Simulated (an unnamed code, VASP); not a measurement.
# TiTeAs2S (1T-TiSTe under arsenene, AB) in two plane-wave programs, part 2 of 2

Wanted: the spread between two codes on one cell, functional and k mesh. Of the first pair: The structure shown is the start of the unnamed-code relaxation below; VASP solves that cell, so the two are compared at the walk's first step.

VASP 6.6.1 and the unnamed code.

So far: The structure; the unnamed code: relaxation, PBE with D3(BJ); VASP: single point, PBE with D3(BJ), start cell, pair 1.

## 4. Side by side

Known differences besides the potentials themselves: the unnamed code cuts the interaction across the vacuum, VASP repeats the sheet with a dipole correction (LDIPOL); the data sets hold 64 valence electrons in the unnamed code (on its default PAW (the set named soft_2) files) and 34 in VASP; the cutoff is 420 eV in the unnamed code and 400 eV in VASP. Total energies have different zeros and are not compared.

Forces (eV/Å; atoms numbered as in POSCAR):

```
atom       unnamed x, y, z          VASP x, y, z
 Te1   0.000, 0.000, 0.709   0.000, 0.000, 0.693
 Ti2   0.000, 0.000, 0.871   0.000, 0.000, 0.874
  S3  0.000, 0.000, -1.527  0.000, 0.000, -1.515
 As4   0.000, 0.000, 0.075  0.000, 0.000, -0.003
 As5  0.000, 0.000, -0.128  0.000, 0.000, -0.049
```

The forces differ by 29 meV/Å r.m.s., which is 6.0 % of the r.m.s. force of 0.486 eV/Å (both taken over all components). Where the cell holds vacuum, a pressure given here is an average over it and none of the material.

## 5. Other set-ups

Further runs change the set-up of one program: the unnamed code's method, potentials or start, or VASP's data sets, cutoff or form of LDA. The table gives that difference for each run.

```
                                                                    run  r.m.s. force difference (meV/Å)
                                                               as above                               29
VASP with the data sets Te_sv_GW, Ti, S and As_d and a cutoff of 520 eV                               15
```

## 6. The unnamed code: relaxation, PBE with D3(BJ)

This run makes the geometry at which the two programs are then compared.

The structure compared here is the end of the unnamed-code relaxation.

This is the run of step 2 again, met here at its other cell.

## 7. VASP: single point, PBE with D3(BJ), relaxed cell, pair 2

The same cell, functional, mesh and smearing now go to VASP, with its own data sets.

The input, INCAR:

```
SYSTEM = TiTeAs2S
PREC = Accurate
ENCUT = 400
EDIFF = 1E-06
NELM = 120
ISMEAR = -1
SIGMA = 0.05
LREAL = .FALSE.
ALGO = Normal
GGA = PE
IVDW = 12
NBANDS = 23
LASPH = .TRUE.
LORBIT = 11
LWAVE = .FALSE.
LCHARG = .FALSE.
ISIF = 2
LDIPOL = .TRUE.
IDIPOL = 3
DIPOL = 0.5 0.5 0.5
LVHAR = .TRUE.
GGA_COMPAT = .FALSE.
NELMDL = -8
KPAR = 2
```

The input, POSCAR:

```
TiTeAs2S
1.0
    3.5455056279      0.0000000000      0.0000000000
   -1.7727528139      3.0704979430      0.0000000000
    0.0000000000      0.0000000000     46.5717493297
Te Ti S As
1 1 1 2
Direct
    0.6666666667      0.3333333333      0.4196158003
    0.0000000000      1.0000000000      0.4604085443
    0.3333333334      0.6666666666      0.4871830419
    0.0000000000      1.0000000000      0.5516840409
    0.6666666667      0.3333333333      0.5818291179
```

The input, KPOINTS:

```
Automatic mesh
0
Gamma
12 12 1
0 0 0
```

The projector-augmented-wave data sets are Te, Ti_sv, S and As (PBE family, release 64).

The run is started by

```console
mpirun -np 2 vasp_std
```

Numbers of over 12 decimals in the logs are rounded to 6 here.

The log of the run:

```text
[... set-up lines as in an earlier step ...]
 entering main loop
       N       E                     dE             d eps       ncg     rms          rms(c)
DAV:   1     0.233360152159E+03    0.23336E+03   -0.11997E+04  1066   0.885E+02
DAV:   2     0.266723951737E+01   -0.23069E+03   -0.22270E+03  1365   0.226E+02
DAV:   3    -0.281179523642E+02   -0.30785E+02   -0.30589E+02  1417   0.821E+01
DAV:   4    -0.301059069098E+02   -0.19880E+01   -0.19830E+01  1271   0.198E+01
[...]
DAV:  33    -0.274244290355E+02    0.15149E-05   -0.27518E-06   862   0.122E-02    0.157E-02
DAV:  34    -0.274244315672E+02   -0.25317E-05   -0.37160E-06  1005   0.104E-02    0.191E-02
DAV:  35    -0.274244313701E+02    0.19714E-06   -0.40618E-07   535   0.365E-03
   1 F= -.29109889E+02 E0= -.29104137E+02  d E =-.115046E-01
```

OUTCAR, selected parts (step 7):

```text
 Edisp (eV)   -1.68546

  Total       0.01584     0.01584     0.07707     0.00000    -0.00000     0.00000
  in kB       0.05004     0.05004     0.24354     0.00000    -0.00000     0.00000
  external pressure =        0.11 kB  Pullay stress =        0.00 kB

 POSITION                                       TOTAL-FORCE (eV/Angst)
 -----------------------------------------------------------------------------------
      1.77275      1.02350     19.54224        -0.000000      0.000000     -0.014143
      0.00000      0.00000     21.44203        -0.000000      0.000000     -0.001228
      0.00000      2.04700     22.68897         0.000000     -0.000000      0.014626
      0.00000      0.00000     25.69289        -0.000000     -0.000000     -0.089162
      1.77275      1.02350     27.09680         0.000000      0.000000      0.089908
 -----------------------------------------------------------------------------------
    total drift:                               -0.000000      0.000000     -0.000165

  FREE ENERGIE OF THE ION-ELECTRON SYSTEM (eV)
  ---------------------------------------------------
  free  energy   TOTEN  =       -29.1098888379 eV

  energy  without entropy=      -29.0983842141  energy(sigma->0) =      -29.10413653

[... 1 part as in an earlier step ...]

[... 2 further parts left out ...]
[key lines of the parts left out:]
E-fermi :  -2.5422
```

## 8. Side by side

What differs besides the data sets and the points named for the pairs above, as far as they apply: the data sets hold 64 valence electrons in the unnamed code (on its default PAW (the set named soft_2) files) and 34 in VASP. Total energies have different zeros and are not compared.

Forces (eV/Å; atoms numbered as in POSCAR):

```
atom      unnamed x, y, z          VASP x, y, z
 Te1  0.000, 0.000, 0.000  0.000, 0.000, -0.014
 Ti2  0.000, 0.000, 0.000  0.000, 0.000, -0.001
  S3  0.000, 0.000, 0.000   0.000, 0.000, 0.015
 As4  0.000, 0.000, 0.000  0.000, 0.000, -0.089
 As5  0.000, 0.000, 0.000   0.000, 0.000, 0.090
```

The forces differ by 33 meV/Å r.m.s., where the r.m.s. force is 0.000 eV/Å in the unnamed code and 0.033 eV/Å in VASP: the atoms lie near their places of rest in the unnamed code, so a percentage would say little (all taken over all components). Where the cell holds vacuum, a pressure given here is an average over it and none of the material.

## 9. Results

- r.m.s. force difference (single point, PBE with D3(BJ), start cell, pair 1): 6.0 % of the r.m.s. force
- r.m.s. force difference (single point, PBE with D3(BJ), relaxed cell, pair 2): 33 meV/Å

What this shows: The r.m.s. force difference is 33 meV/Å (single point, PBE with D3(BJ), relaxed cell, pair 2), beyond the 12 meV/Å picked in this series as the mark of a large difference. The data sets hold unlike numbers of valence electrons (64 in the unnamed code and 34 in VASP), so part of the differences may come from the potentials. Single point, PBE with D3(BJ), start cell, pair 1, VASP with the data sets Te_sv_GW, Ti, S and As_d and a cutoff of 520 eV: r.m.s. force difference goes from 29 to 15 meV/Å. What causes the difference of the single point, PBE with D3(BJ), relaxed cell, pair 2 pair stays open here. Such differences can come from data sets, numerical settings and the points named under the comparisons, not from the functional's error against experiment.

[Lines on the potential files, build, host, timing and source positions are cut from VASP's logs without a mark.]

[Logs are printed without paths, hosts, clocks, repeated set-up lines and the standing remarks that a program may print on its own settings, such as how far it seeks lower states.]

[Hosts, paths, dates, database ids (printed as entryN), source tags and the programs' standing remarks are cut or masked in the printed files.]

[VASP runs that did not converge can be left out without a line of their own.]
